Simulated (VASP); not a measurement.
A 63-atom supercell of SiC (zinc blende) holds Ge on the Si site with a neighbouring C vacancy in charge state +1. Its atoms are relaxed twice with PBE, with the total moment held at 1 and at 3 μB. The energies are single points at these two geometries, computed with HSE06 screened hybrid, VASP's PBE PAW potentials (set 64) (plane waves; VASP). Numerical set-up: PREC = Normal, LREAL = Auto, ISYM = 0, NELECT = 251.0, EDIFF = 1E-5, 400 eV cut-off, 1×1×1 Γ-centred mesh, Gaussian smearing of 0.050 eV, potentials Si C Ge.

The cell is charged, with a uniform compensating background. The supercell is sampled at Γ alone, which is coarse: total energies, pressure and levels can be off, energies of defects by several tenths of an eV.

**Question.** Which spin state lies lower, and by how much?

**Answer.** The state with 1 μB lies lower, by 2.14 eV.

The cell is a supercell with a defect, built from SiC (zinc blende). The cell's shape comes from a PBE relaxation.
